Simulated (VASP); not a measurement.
OSZICAR of a VASP run on Al₃₅CN₃₅:

File OSZICAR:
```
...
RMM:   3    -0.517456824422E+03   -0.31936E-03   -0.19257E-02   720   0.342E-01    0.264E-01
RMM:   4    -0.517455493303E+03    0.13311E-02   -0.71430E-03   720   0.177E-01    0.128E-01
RMM:   5    -0.517455559729E+03   -0.66426E-04   -0.17288E-03   722   0.913E-02    0.666E-02
RMM:   6    -0.517455622563E+03   -0.62834E-04   -0.45225E-04   776   0.416E-02    0.394E-02
RMM:   7    -0.517455633699E+03   -0.11136E-04   -0.10017E-04   674   0.204E-02    0.188E-02
RMM:   8    -0.517455636455E+03   -0.27560E-05   -0.24972E-05   469   0.104E-02
   3 F= -.51745564E+03 E0= -.51745564E+03  d E =-.982041E+00  mag=     2.0000
       N       E                     dE             d eps       ncg     rms          rms(c)
DAV:   1    -0.517630819215E+03   -0.17519E+00   -0.55561E+01   720   0.180E+01    0.158E+00
RMM:   2    -0.517682443105E+03   -0.51624E-01   -0.84773E-01   720   0.205E+00    0.880E-01
RMM:   3    -0.517690013121E+03   -0.75700E-02   -0.95333E-02   720   0.750E-01    0.538E-01
RMM:   4    -0.517686083041E+03    0.39301E-02   -0.32951E-02   721   0.375E-01    0.238E-01
RMM:   5    -0.517686762853E+03   -0.67981E-03   -0.66902E-03   734   0.178E-01    0.128E-01
RMM:   6    -0.517687007431E+03   -0.24458E-03   -0.14121E-03   768   0.763E-02    0.763E-02
RMM:   7    -0.517687044755E+03   -0.37324E-04   -0.31834E-04   723   0.391E-02    0.370E-02
RMM:   8    -0.517687057634E+03   -0.12879E-04   -0.90546E-05   638   0.202E-02    0.182E-02
RMM:   9    -0.517687059563E+03   -0.19283E-05   -0.29183E-05   478   0.109E-02
   4 F= -.51768706E+03 E0= -.51768706E+03  d E =-.231423E+00  mag=     2.0000
       N       E                     dE             d eps       ncg     rms          rms(c)
DAV:   1    -0.517691129314E+03   -0.40717E-02   -0.20652E+00   808   0.348E+00    0.308E-01
RMM:   2    -0.517692898079E+03   -0.17688E-02   -0.31579E-02   720   0.395E-01    0.169E-01
RMM:   3    -0.517693305711E+03   -0.40763E-03   -0.36661E-03   720   0.149E-01    0.105E-01
RMM:   4    -0.517693176605E+03    0.12911E-03   -0.11495E-03   720   0.713E-02    0.509E-02
RMM:   5    -0.517693198001E+03   -0.21395E-04   -0.27996E-04   731   0.352E-02    0.271E-02
RMM:   6    -0.517693207725E+03   -0.97246E-05   -0.56181E-05   553   0.156E-02
   5 F= -.51769321E+03 E0= -.51769321E+03  d E =-.237571E+00  mag=     2.0000
       N       E                     dE             d eps       ncg     rms          rms(c)
DAV:   1    -0.517767845840E+03   -0.74648E-01   -0.36797E+01   728   0.145E+01    0.129E+00
RMM:   2    -0.517808196997E+03   -0.40351E-01   -0.55149E-01   720   0.165E+00    0.705E-01
RMM:   3    -0.517813799176E+03   -0.56022E-02   -0.61171E-02   720   0.608E-01    0.438E-01
RMM:   4    -0.517812480919E+03    0.13183E-02   -0.21399E-02   721   0.305E-01    0.184E-01
RMM:   5    -0.517813222196E+03   -0.74128E-03   -0.43612E-03   753   0.135E-01    0.946E-02
RMM:   6    -0.517813286128E+03   -0.63932E-04   -0.81317E-04   773   0.581E-02    0.610E-02
RMM:   7    -0.517813316938E+03   -0.30810E-04   -0.21107E-04   733   0.299E-02    0.285E-02
RMM:   8    -0.517813322543E+03   -0.56043E-05   -0.44394E-05   530   0.146E-02
   6 F= -.51781332E+03 E0= -.51781332E+03  d E =-.120115E+00  mag=     2.0000
       N       E                     dE             d eps       ncg     rms          rms(c)
DAV:   1    -0.517815187983E+03   -0.18710E-02   -0.20019E+00   776   0.335E+00    0.309E-01
RMM:   2    -0.517817309462E+03   -0.21215E-02   -0.30491E-02   720   0.388E-01    0.165E-01
RMM:   3    -0.517817770010E+03   -0.46055E-03   -0.35532E-03   720   0.148E-01    0.105E-01
RMM:   4    -0.517817711603E+03    0.58406E-04   -0.10866E-03   721   0.694E-02    0.481E-02
RMM:   5    -0.517817748301E+03   -0.36697E-04   -0.25040E-04   744   0.324E-02    0.235E-02
RMM:   6    -0.517817753285E+03   -0.49843E-05   -0.43092E-05   533   0.143E-02
   7 F= -.51781775E+03 E0= -.51781775E+03  d E =-.124546E+00  mag=     2.0000
       N       E                     dE             d eps       ncg     rms          rms(c)
DAV:   1    -0.517847096619E+03   -0.29348E-01   -0.17320E+01   736   0.999E+00    0.963E-01
RMM:   2    -0.517861081242E+03   -0.13985E-01   -0.25633E-01   720   0.113E+00    0.510E-01
RMM:   3    -0.517862976396E+03   -0.18952E-02   -0.29370E-02   720   0.423E-01    0.305E-01
RMM:   4    -0.517862656302E+03    0.32009E-03   -0.93720E-03   720   0.206E-01    0.143E-01
RMM:   5    -0.517863041914E+03   -0.38561E-03   -0.19263E-03   742   0.951E-02    0.710E-02
RMM:   6    -0.517863088175E+03   -0.46261E-04   -0.42885E-04   758   0.422E-02    0.432E-02
RMM:   7    -0.517863105047E+03   -0.16872E-04   -0.99507E-05   678   0.207E-02    0.214E-02
RMM:   8    -0.517863108380E+03   -0.33332E-05   -0.25161E-05   475   0.107E-02
   8 F= -.51786311E+03 E0= -.51786311E+03  d E =-.453551E-01  mag=     2.0000
       N       E                     dE             d eps       ncg     rms          rms(c)
DAV:   1    -0.517863305330E+03   -0.20028E-03   -0.14544E-01   856   0.915E-01    0.903E-02
RMM:   2    -0.517863426174E+03   -0.12084E-03   -0.22047E-03   720   0.104E-01    0.465E-02
RMM:   3    -0.517863448412E+03   -0.22238E-04   -0.26372E-04   720   0.400E-02    0.286E-02
RMM:   4    -0.517863446619E+03    0.17927E-05   -0.76975E-05   651   0.188E-02
   9 F= -.51786345E+03 E0= -.51786345E+03  d E =-.456933E-01  mag=     2.0000
       N       E                     dE             d eps       ncg     rms          rms(c)
DAV:   1    -0.517873270538E+03   -0.98221E-02   -0.39929E+00   736   0.492E+00    0.480E-01
RMM:   2    -0.517876812105E+03   -0.35416E-02   -0.65659E-02   720   0.586E-01    0.259E-01
RMM:   3    -0.517876892953E+03   -0.80848E-04   -0.76103E-03   720   0.215E-01    0.155E-01
RMM:   4    -0.517876800033E+03    0.92920E-04   -0.25424E-03   720   0.110E-01    0.758E-02
RMM:   5    -0.517876920003E+03   -0.11997E-03   -0.52510E-04   747   0.503E-02    0.379E-02
RMM:   6    -0.517876933192E+03   -0.13189E-04   -0.12104E-04   698   0.228E-02    0.229E-02
RMM:   7    -0.517876937717E+03   -0.45249E-05   -0.25735E-05   472   0.110E-02
  10 F= -.51787694E+03 E0= -.51787694E+03  d E =-.134911E-01  mag=     2.0000
       N       E                     dE             d eps       ncg     rms          rms(c)
DAV:   1    -0.517876938632E+03   -0.54396E-05   -0.17580E-05   608   0.105E-02    0.557E-03
RMM:   2    -0.517876938887E+03   -0.25546E-06   -0.28453E-06   426   0.423E-03    0.379E-03
RMM:   3    -0.517876938928E+03   -0.40956E-07   -0.32036E-07   234   0.177E-03    0.253E-03
RMM:   4    -0.517876938940E+03   -0.12249E-07   -0.10584E-07   157   0.150E-03
  11 F= -.51787694E+03 E0= -.51787694E+03  d E =-.134923E-01  mag=     2.0000
       N       E                     dE             d eps       ncg     rms          rms(c)
DAV:   1    -0.517880342060E+03   -0.34031E-02   -0.15077E+00   736   0.307E+00    0.263E-01
RMM:   2    -0.517881893776E+03   -0.15517E-02   -0.24134E-02   720   0.353E-01    0.141E-01
RMM:   3    -0.517881825167E+03    0.68609E-04   -0.27880E-03   720   0.126E-01    0.822E-02
RMM:   4    -0.517881790833E+03    0.34334E-04   -0.91025E-04   722   0.647E-02    0.403E-02
RMM:   5    -0.517881832094E+03   -0.41261E-04   -0.16811E-04   745   0.279E-02    0.213E-02
RMM:   6    -0.517881835237E+03   -0.31439E-05   -0.31195E-05   486   0.120E-02
  12 F= -.51788184E+03 E0= -.51788184E+03  d E =-.489630E-02  mag=     2.0000
       N       E                     dE             d eps       ncg     rms          rms(c)
DAV:   1    -0.517881918580E+03   -0.86486E-04   -0.51977E-02   816   0.570E-01    0.494E-02
RMM:   2    -0.517881972713E+03   -0.54133E-04   -0.84375E-04   720   0.660E-02    0.265E-02
RMM:   3    -0.517881970753E+03    0.19601E-05   -0.10111E-04   687   0.239E-02    0.156E-02
RMM:   4    -0.517881970314E+03    0.43836E-06   -0.32762E-05   495   0.122E-02
  13 F= -.51788197E+03 E0= -.51788197E+03  d E =-.503137E-02  mag=     2.0000
       N       E                     dE             d eps       ncg     rms          rms(c)
DAV:   1    -0.517883435504E+03   -0.14648E-02   -0.77174E-01   736   0.221E+00    0.190E-01
RMM:   2    -0.517884298771E+03   -0.86327E-03   -0.12396E-02   720   0.254E-01    0.999E-02
RMM:   3    -0.517884303965E+03   -0.51940E-05   -0.14447E-03   721   0.907E-02    0.612E-02
RMM:   4    -0.517884277677E+03    0.26288E-04   -0.47467E-04   721   0.470E-02    0.285E-02
RMM:   5    -0.517884298824E+03   -0.21146E-04   -0.10484E-04   662   0.212E-02    0.157E-02
RMM:   6    -0.517884300605E+03   -0.17812E-05   -0.16582E-05   455   0.868E-03
  14 F= -.51788430E+03 E0= -.51788430E+03  d E =-.233029E-02  mag=     2.0000
       N       E                     dE             d eps       ncg     rms          rms(c)
DAV:   1    -0.517884315590E+03   -0.16766E-04   -0.78830E-03   816   0.223E-01    0.198E-02
RMM:   2    -0.517884324697E+03   -0.91071E-05   -0.13156E-04   719   0.263E-02    0.107E-02
RMM:   3    -0.517884324942E+03   -0.24479E-06   -0.16675E-05   452   0.959E-03    0.673E-03
RMM:   4    -0.517884324835E+03    0.10651E-06   -0.46529E-06   428   0.466E-03
  15 F= -.51788432E+03 E0= -.51788432E+03  d E =-.235452E-02  mag=     2.0000
       N       E                     dE             d eps       ncg     rms          rms(c)
DAV:   1    -0.517885057184E+03   -0.73224E-03   -0.29686E-01   736   0.139E+00    0.110E-01
RMM:   2    -0.517885355564E+03   -0.29838E-03   -0.44347E-03   720   0.154E-01    0.565E-02
RMM:   3    -0.517885357049E+03   -0.14847E-05   -0.55987E-04   720   0.568E-02    0.342E-02
RMM:   4    -0.517885351685E+03    0.53639E-05   -0.16693E-04   724   0.280E-02    0.175E-02
RMM:   5    -0.517885358688E+03   -0.70035E-05   -0.35670E-05   508   0.133E-02
  16 F= -.51788536E+03 E0= -.51788536E+03  d E =-.103385E-02  mag=     2.0000
```

Task: Which electronic solver shows in the log?

Result: Each ionic step opens with blocked Davidson (DAV) and goes on with RMM-DIIS (RMM), the pattern of ALGO = Fast. The INCAR had ALGO = Fast.

Task: How was spin treated?

Result: Collinear spin (ISPIN = 2): the summary line carries one mag value, 2.00 μB in the cell.

Task: Can the final energy be trusted as converged?

Result: The calculation finished and met its thresholds. It stopped with EDIFF = 1E-5, NELM = 100, NSW = 70 and EDIFFG = -0.03 after 16 ionic steps (PBE GGA, plane waves, VASP's PBE PAW potentials (set 64)).  The supercell is sampled at Γ alone, which is coarse: total energies, pressure and levels can be off, energies of defects by several tenths of an eV.

The cell is a supercell with a defect, built from AlN (wurtzite): C_N-vac_Al. The total moment is imposed (NUPDOWN), so this need not be the lowest spin state.
